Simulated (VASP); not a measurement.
Computed with vdW-DF-cx, VASP's PBE PAW potentials (set 64) (plane waves; VASP).

VASP ran on this input.

**POSCAR**
```
Ag2O
1
    4.7214963240    -0.0000000000     0.0000000000
    0.0000000000     4.7214963240    -0.0000000000
    0.0000000000    -0.0000000000     4.7214963240
Ag O
4 2
Direct
  0.7500000000   0.2500000000   0.7500000000
  0.2500000000   0.7500000000   0.7500000000
  0.7500000000   0.7500000000   0.2500000000
  0.2500000000   0.2500000000   0.2500000000
  0.0000000000   0.0000000000   0.0000000000
  0.5000000000   0.5000000000   0.5000000000
```

**KPOINTS**
```
k-points along high-symmetry lines
15
Line-mode
Reciprocal
  0.000000   0.000000   0.000000 ! GAMMA
  0.000000   0.500000   0.000000 ! X

  0.000000   0.500000   0.000000 ! X
  0.500000   0.500000   0.000000 ! M

  0.500000   0.500000   0.000000 ! M
  0.000000   0.000000   0.000000 ! GAMMA

  0.000000   0.000000   0.000000 ! GAMMA
  0.500000   0.500000   0.500000 ! R

  0.500000   0.500000   0.500000 ! R
  0.000000   0.500000   0.000000 ! X

  0.500000   0.500000   0.500000 ! R
  0.500000   0.500000   0.000000 ! M
```

**INCAR**
```
AGGAC = 0.0
ALGO = Normal
EDIFF = 1E-7
ENCUT = 520
GGA = CX
ICHARG = 11
ISMEAR = 0
LASPH = .True.
LCHARG = .False.
LMAXMIX = 4
LORBIT = 11
LREAL = .False.
LUSE_VDW = .True.
LWAVE = .False.
NELM = 100
PREC = Accurate
SIGMA = 0.05
SYSTEM = Ag2O
```

POTCAR, in this order: Ag O (PBE.64 set). Program: vasp_std. Read from the step before: CHGCAR.

The resulting files:

### OUTCAR
```
 ion  position               nearest neighbor table
   1  0.750  0.250  0.750-   5 2.04   6 2.04   4 3.34   2 3.34   3 3.34   3 3.34   4 3.34   2 3.34
                             3 3.34   3 3.34   2 3.34   4 3.34   4 3.34   2 3.34
   2  0.250  0.750  0.750-   5 2.04   6 2.04   4 3.34   1 3.34   3 3.34   3 3.34   4 3.34   1 3.34
                             4 3.34   4 3.34   1 3.34   3 3.34   3 3.34   1 3.34
   3  0.750  0.750  0.250-   5 2.04   6 2.04   4 3.34   1 3.34   2 3.34   1 3.34   2 3.34   1 3.34
                             4 3.34   1 3.34   2 3.34   4 3.34   2 3.34   4 3.34
   4  0.250  0.250  0.250-   5 2.04   6 2.04   3 3.34   1 3.34   2 3.34   1 3.34   2 3.34   2 3.34
                             3 3.34   2 3.34   1 3.34   3 3.34   1 3.34   3 3.34
   5  0.000  0.000  0.000-   1 2.04   2 2.04   3 2.04   4 2.04
   6  0.500  0.500  0.500-   1 2.04   2 2.04   3 2.04   4 2.04
  LATTYP: Found a simple cubic cell.
 ALAT       =     4.7214963240
 Subroutine PRICEL returns:
 Original cell was already a primitive cell.
 Subroutine GETGRP returns: Found 48 space group operations
The static configuration has the point symmetry T_d .
 The point group associated with its full space group is O_h .
The dynamic configuration has the point symmetry T_d .
 Subroutine INISYM returns: Found 48 space group operations
   k-points           NKPTS =     90   k-points in BZ     NKDIM =     90   number of bands    NBANDS=     33
   number of dos      NEDOS =    301   number of ions     NIONS =      6
   total plane-waves  NPLWV =  46656
   dimension x,y,z NGX =    36 NGY =   36 NGZ =   36
   dimension x,y,z NGXF=    72 NGYF=   72 NGZF=   72
   ions per type =               4   2
   PREC   = accura    normal or accurate (medium, high low for compatibility)
   ISTART =      0    job   : 0-new  1-cont  2-samecut
   ICHARG =     11    charge: 1-file 2-atom 10-const
   ISPIN  =      1    spin polarized calculation?
   LNONCOLLINEAR =      F non collinear calculations
   LSORBIT =      F    spin-orbit coupling
   INIWAV =      1    electr: 0-lowe 1-rand  2-diag
   ENCUT  =  520.0 eV  38.22 Ry    6.18 a.u.   8.78  8.78  8.78*2*pi/ulx,y,z
   NELM   =    100;   NELMIN=  2; NELMDL= -5     # of ELM steps
   EDIFF  = 0.1E-06   stopping-criterion for ELM
   LREAL  =      F    real-space projection
   NLSPLINE    = F    spline interpolate recip. space projectors
   LMAXMIX     =    4 max onsite mixed and CHGCAR
   VOSKOWN=      0    Vosko Wilk Nusair interpolation
   EDIFFG = 0.1E-05   stopping-criterion for IOM
   NSW    =      0    number of steps for IOM
   NBLOCK =      1;   KBLOCK =      1    inner block; outer block
   IBRION =     -1    ionic relax: 0-MD 1-quasi-New 2-CG
   NFREE  =      0    steps in history (QN), initial steepest desc. (CG)
   ISIF   =      2    stress and relaxation
   ISYM   =      2    0-nonsym 1-usesym 2-fastsym
   TEIN   =    0.0    initial temperature
   TEBEG  =    0.0;   TEEND  =   0.0 temperature during run
   SMASS  =  -3.00    Nose mass-parameter (am)
   PSTRESS=    0.0 pullay stress
   NELECT =      56.0000    total number of electrons
   EFERMI =   0.00;   METHOD = LEGACY
   ISMEAR =     0;   SIGMA  =   0.05  broadening in eV -4-tet -1-fermi 0-gaus
   IALGO  =     38    algorithm
   LDIAG  =      T    sub-space diagonalisation (order eigenvalues)
   IMIX   =      4    mixing-type and parameters
     AMIX     =   0.40;   BMIX     =  1.00
     AMIX_MAG =   1.60;   BMIX_MAG =  1.00
     AMIN     =   0.10
   GGA     = CX    functional components
   VOSKOWN =     0    Vosko Wilk Nusair interpolation
   LHFCALC =     F    Hartree Fock is set to
   LHFONE  =     F    Hartree Fock one center treatment
   AEXX    =    0.0000 exact exchange contribution
   LUSE_VDW   =     T    switch on vdW DFT
   IVDW    =     0    specifies the selected vdW correction
   LEPSILON=     F    determine dielectric tensor
   LRPA    =     F    only Hartree local field effects (RPA)
  energy-cutoff  :      520.00
  volume of cell :      105.25
      direct lattice vectors                 reciprocal lattice vectors
     4.721496324  0.000000000  0.000000000     0.211797263  0.000000000  0.000000000
     0.000000000  4.721496324  0.000000000     0.000000000  0.211797263  0.000000000
     0.000000000  0.000000000  4.721496324     0.000000000  0.000000000  0.211797263
...
```

**OSZICAR**
```
       N       E                     dE             d eps       ncg     rms          rms(c)
DAV:   1     0.393002848259E+03    0.39300E+03   -0.29335E+04  5940   0.164E+03
DAV:   2     0.130225104396E+02   -0.37998E+03   -0.36920E+03  6568   0.364E+02
DAV:   3    -0.553659541115E+01   -0.18559E+02   -0.18286E+02  6815   0.774E+01
DAV:   4    -0.578590774296E+01   -0.24931E+00   -0.24894E+00  6515   0.949E+00
DAV:   5    -0.578856929806E+01   -0.26616E-02   -0.26608E-02  6809   0.953E-01
DAV:   6    -0.578863082901E+01   -0.61531E-04   -0.61522E-04  6780   0.134E-01
DAV:   7    -0.578863253223E+01   -0.17032E-05   -0.17031E-05  6917   0.211E-02
DAV:   8    -0.578863260089E+01   -0.68660E-07   -0.68454E-07  5931   0.384E-03
   1 F= -.57886326E+01 E0= -.57866366E+01  d E =-.399199E-02
```

### OUTCAR
```
 val. band max:        4.5141057876   @ k =   0.0000   0.0000   0.0000

 cond. band min:       4.5582583567   @ k =   0.0000   0.0000   0.0000



 k-point     1 :       0.0000    0.0000    0.0000
  band No.  band energies     occupation
      1     -14.3065      2.00000
      2     -13.6091      2.00000
      3      -2.3716      2.00000
      4      -2.3716      2.00000
      5      -2.3716      2.00000
      6      -0.1540      2.00000
      7       0.2236      2.00000
      8       0.2236      2.00000
      9       0.4305      2.00000
     10       0.4305      2.00000
     11       0.4305      2.00000
     12       0.7867      2.00000
     13       0.7867      2.00000
     14       0.7867      2.00000
     15       1.3445      2.00000
     16       1.3445      2.00000
     17       1.5147      2.00000
     18       1.5147      2.00000
     19       1.5147      2.00000
     20       1.7151      2.00000
     21       1.7151      2.00000
     22       1.7151      2.00000
     23       1.8940      2.00000
     24       1.8940      2.00000
     25       1.8940      2.00000
     26       4.5141      1.72700
     27       4.5141      1.72700
     28       4.5141      1.72700
     29       4.5583      0.87868
     30       6.5060      0.00000
     31       6.5060      0.00000
     32      11.7582      0.00000
     33      11.7582      0.00000

 k-point     2 :       0.0000    0.0357    0.0000
  band No.  band energies     occupation
      1     -14.3044      2.00000
      2     -13.6111      2.00000
      3      -2.3672      2.00000
      4      -2.3672      2.00000
      5      -2.3655      2.00000
      6      -0.1481      2.00000
      7       0.2140      2.00000
      8       0.2270      2.00000
      9       0.4016      2.00000
     10       0.4016      2.00000
     11       0.4322      2.00000
     12       0.7795      2.00000
     13       0.7957      2.00000
     14       0.7957      2.00000
     15       1.3457      2.00000
     16       1.3503      2.00000
...
```

The density is held fixed in this step, so its total energy and stress have no physical meaning.

The compound is Ag2O in the cuprite structure. It was relaxed first.
